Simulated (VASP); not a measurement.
A run of VASP 6.6.1 is set up as follows.

The input INCAR:

```
SYSTEM = CS2
ALGO = Normal ; EDIFF = 1E-7
ENCUT = 520 ; GGA = PE
ISIF = 2 ; ISMEAR = -1
LASPH = .TRUE. ; LCHARG = .TRUE.
LELF = .TRUE. ; LREAL = .FALSE.
LVHAR = .TRUE. ; LWAVE = .FALSE.
NBANDS = 15 ; NELM = 100
PREC = Accurate ; SIGMA = 0.1
```

The input KPOINTS:

```
k-points
0
G
  6 6 2
  0 0 0
```

POSCAR

```
CS2
1.0
    2.8424310000      1.6607760000      0.0000000000
    2.8424310000     -1.6607760000      0.0000000000
    0.9612170000      0.0000000000    -10.5253200000
S C
2 1
Direct
    0.3142000000      0.3142000000      0.1240000000
    0.6858000000      0.6858000000      0.8760000000
    0.0000000000      0.0000000000      0.0000000000
```

Potentials or basis: VASP PAW PBE potentials, release 64 (S, C).

Run with:

```sh
$ cat potpaw_PBE.64/S/POTCAR potpaw_PBE.64/C/POTCAR > POTCAR
$ mpirun -np 1 vasp_std > vasp.out
```

Predict the band gap on the k mesh.

none (metal or under the smearing width).

Predict the largest force.

0.852 eV/Å.

Forces in eV/Å, atoms in the order of the input:
```
S   -0.030  0.000  0.851
S    0.030  0.000 -0.851
C    0.000  0.000  0.000
```

Caveat: the k mesh is coarse (spacing up to 0.37 Å⁻¹), so the values aren't converged.

Cost: the PBE single point behind this (3 atoms in its input) took 18 s (wall time) on one MPI rank of Intel Xeon Platinum 8488C (Sapphire Rapids). The host was shared, so the time is rough.
